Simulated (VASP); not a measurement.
VASP input:

**KPOINTS**
```
Automatic mesh
0
Gamma
5 5 3
0 0 0
```

**INCAR**
```
SYSTEM = ZrS2
PREC = Accurate
ENCUT = 400
EDIFF = 1E-6
NELM = 100
ALGO = Normal
LREAL = .FALSE.
LASPH = .TRUE.
ISMEAR = 0
SIGMA = 0.05
GGA = PE
LMAXMIX = 4
LWAVE = .FALSE.
LCHARG = .FALSE.
ISIF = 2
IBRION = 2
NSW = 40
EDIFFG = 0.01
```

File POSCAR:
```
ZrS2
1
    1.8666000000    -3.2330460000     0.0000000000
    1.8666000000     3.2330460000     0.0000000000
    0.0000000000     0.0000000000     5.9364000000
Zr S
1 2
Direct
  0.0244113592   0.0398766511   0.0000000000
  0.3333330000   0.6666670000   0.2500000000
  0.6666670000   0.3333330000   0.7500000000
```

POTCAR, in this order: Zr_sv S (PBE.64 set). Program: vasp_std.

Question: Does this input run properly? What does VASP do?

Answer: There is a fault: EDIFFG is positive, so the stop tests the energy change and not the forces. The run ends without an error. Against the sound run, the energy per atom (σ→0) goes up by 0.001 eV/atom; the pressure rises by 0.18 GPa; the largest force rises by 0.140 eV/Å.

### standard output
```
...
DAV:   8    -0.213310007052E+02   -0.10731E-02   -0.97899E-02  1744   0.210E+00    0.691E-01
DAV:   9    -0.213324808467E+02   -0.14801E-02   -0.11421E-02  1752   0.758E-01    0.476E-01
DAV:  10    -0.213328149235E+02   -0.33408E-03   -0.15477E-03  1768   0.302E-01    0.155E-01
DAV:  11    -0.213328151103E+02   -0.18673E-06   -0.18768E-04  1512   0.801E-02    0.538E-02
DAV:  12    -0.213328428332E+02   -0.27723E-04   -0.73591E-05  1736   0.562E-02    0.290E-02
DAV:  13    -0.213328428726E+02   -0.39430E-07   -0.28983E-06  1384   0.108E-02
   1 F= -.21332843E+02 E0= -.21332843E+02  d E =-.213328E+02
 curvature:   0.00 expect dE= 0.000E+00 dE for cont linesearch  0.000E+00
 trial: gam= 0.00000 g(F)=  0.373E-01 g(S)=  0.000E+00 ort = 0.000E+00 (trialstep = 0.100E+01)
 search vector abs. value=  0.373E-01
 bond charge predicted
       N       E                     dE             d eps       ncg     rms          rms(c)
DAV:   1    -0.213555186412E+02   -0.22676E-01   -0.22885E+00  1216   0.106E+01    0.103E+00
DAV:   2    -0.213627279202E+02   -0.72093E-02   -0.85060E-02  1576   0.211E+00    0.411E-01
DAV:   3    -0.213623957726E+02    0.33215E-03   -0.12443E-03  1752   0.233E-01    0.294E-01
DAV:   4    -0.213623078842E+02    0.87888E-04   -0.99273E-04  1672   0.170E-01    0.620E-02
DAV:   5    -0.213623094208E+02   -0.15366E-05   -0.94875E-05  1680   0.603E-02    0.251E-02
DAV:   6    -0.213623089742E+02    0.44660E-06   -0.58405E-06  1448   0.156E-02
   2 F= -.21362309E+02 E0= -.21362309E+02  d E =-.294661E-01
 trial-energy change:   -0.029466  1 .order   -0.029394   -0.037318   -0.021470
 step:   2.2754(harm=  2.3547)  dis= 0.06635  next Energy=   -21.376150 (dE=-0.433E-01)
 bond charge predicted
       N       E                     dE             d eps       ncg     rms          rms(c)
DAV:   1    -0.213652904716E+02   -0.29811E-02   -0.37457E+00  1216   0.136E+01    0.137E+00
DAV:   2    -0.213770894141E+02   -0.11799E-01   -0.13950E-01  1584   0.270E+00    0.546E-01
DAV:   3    -0.213765387107E+02    0.55070E-03   -0.20918E-03  1760   0.300E-01    0.390E-01
DAV:   4    -0.213763923281E+02    0.14638E-03   -0.17293E-03  1640   0.224E-01    0.774E-02
DAV:   5    -0.213763926164E+02   -0.28828E-06   -0.16653E-04  1664   0.807E-02    0.330E-02
DAV:   6    -0.213763915857E+02    0.10307E-05   -0.10302E-05  1672   0.203E-02    0.200E-02
DAV:   7    -0.213763915834E+02    0.22435E-08   -0.42276E-06  1648   0.109E-02
   3 F= -.21376392E+02 E0= -.21376392E+02  d E =-.435487E-01
 curvature:  -1.17 expect dE=-0.560E-02 dE for cont linesearch -0.673E-05
 trial: gam= 0.11551 g(F)=  0.477E-02 g(S)=  0.000E+00 ort = 0.463E-03 (trialstep = 0.126E+01)
 search vector abs. value=  0.538E-02
 bond charge predicted
       N       E                     dE             d eps       ncg     rms          rms(c)
DAV:   1    -0.213782701602E+02   -0.18786E-02   -0.11352E+00  1216   0.103E+01    0.312E-01
DAV:   2    -0.213814780919E+02   -0.32079E-02   -0.34053E-02  1656   0.170E+00    0.124E-01
DAV:   3    -0.213813941798E+02    0.83912E-04   -0.46472E-04  1712   0.162E-01    0.862E-02
DAV:   4    -0.213813751334E+02    0.19046E-04   -0.20740E-04  1728   0.821E-02    0.283E-02
DAV:   5    -0.213813801084E+02   -0.49750E-05   -0.20075E-05  1632   0.307E-02    0.189E-02
DAV:   6    -0.213813809055E+02   -0.79712E-06   -0.94492E-07  1304   0.825E-03
   4 F= -.21381381E+02 E0= -.21381381E+02  d E =-.498932E-02
 trial-energy change:   -0.004989  1 .order   -0.004995   -0.006058   -0.003932
 step:   3.5766(harm=  3.5766)  dis= 0.02168  next Energy=   -21.385023 (dE=-0.863E-02)
 bond charge predicted
       N       E                     dE             d eps       ncg     rms          rms(c)
DAV:   1    -0.213745014374E+02    0.68787E-02   -0.38927E+00  1216   0.191E+01    0.576E-01
DAV:   2    -0.213858420152E+02   -0.11341E-01   -0.11926E-01  1648   0.316E+00    0.222E-01
DAV:   3    -0.213855524766E+02    0.28954E-03   -0.15814E-03  1712   0.302E-01    0.155E-01
DAV:   4    -0.213854836550E+02    0.68822E-04   -0.71089E-04  1688   0.152E-01    0.512E-02
DAV:   5    -0.213855006963E+02   -0.17041E-04   -0.70271E-05  1616   0.571E-02    0.350E-02
DAV:   6    -0.213855037355E+02   -0.30392E-05   -0.36171E-06  1720   0.154E-02    0.190E-02
DAV:   7    -0.213855025439E+02    0.11916E-05   -0.88046E-06  1592   0.181E-02    0.356E-03
DAV:   8    -0.213855026583E+02   -0.11438E-06   -0.88278E-07  1024   0.588E-03
   5 F= -.21385503E+02 E0= -.21385503E+02  d E =-.911107E-02
 curvature:  -1.99 expect dE=-0.371E-02 dE for cont linesearch -0.789E-04
 trial: gam= 0.26457 g(F)=  0.186E-02 g(S)=  0.000E+00 ort = 0.461E-03 (trialstep = 0.172E+01)
 search vector abs. value=  0.248E-02
 reached required accuracy - stopping structural energy minimisation
```

**OUTCAR**
```
------------------------ aborting loop because EDIFF is reached ----------------------------------------
  FORCE on cell =-STRESS in cart. coord.  units (eV):
  Direction    XX          YY          ZZ          XY          YZ          ZX
  --------------------------------------------------------------------------------------
  Total       -0.5898500     -0.5461327      0.5711303     -0.0131447     -0.0812190     -0.0652822
  in kB      -13.1897284    -12.2121583     12.7711356     -0.2939313     -1.8161506     -1.4597850
  external PRESSURE =      -4.2102504 kB  Pullay stress =       0.0000000 kB
  volume of cell :       71.65
      direct lattice vectors                 reciprocal lattice vectors
     1.866600000 -3.233046000  0.000000000     0.267866710 -0.154652919  0.000000000
     1.866600000  3.233046000  0.000000000     0.267866710  0.154652919  0.000000000
     0.000000000  0.000000000  5.936400000     0.000000000  0.000000000  0.168452261
 POSITION                                       TOTAL-FORCE (eV/Angst)
 -----------------------------------------------------------------------------------
      0.05650      0.02361      0.00728        -0.052542     -0.021539     -0.137201
      1.90257      1.09555      1.41287         0.002634     -0.018604      0.104883
      1.89414     -1.06916      4.51624         0.049908      0.040142      0.032318
 -----------------------------------------------------------------------------------
    total drift:                                0.000319      0.000110     -0.000054
  FREE ENERGIE OF THE ION-ELECTRON SYSTEM (eV)
  ---------------------------------------------------
  free  energy   TOTEN  =       -21.3855026583 eV

  energy  without entropy=      -21.3855026583  energy(sigma->0) =      -21.38550266

 reached required accuracy - stopping structural energy minimisation
```
(Selected blocks of OUTCAR.)

To mend it, set EDIFFG = -0.01.

The mended run (PBE GGA, plane waves, VASP's PBE PAW potentials (set 64)) converges, and its OSZICAR ends with
```
   9 F= -.21387367E+02 E0= -.21387367E+02  d E =-.109430E-03
```

The compound is ZrS2 in the 1T layered structure. In the starting cell atoms are displaced from their ideal sites.
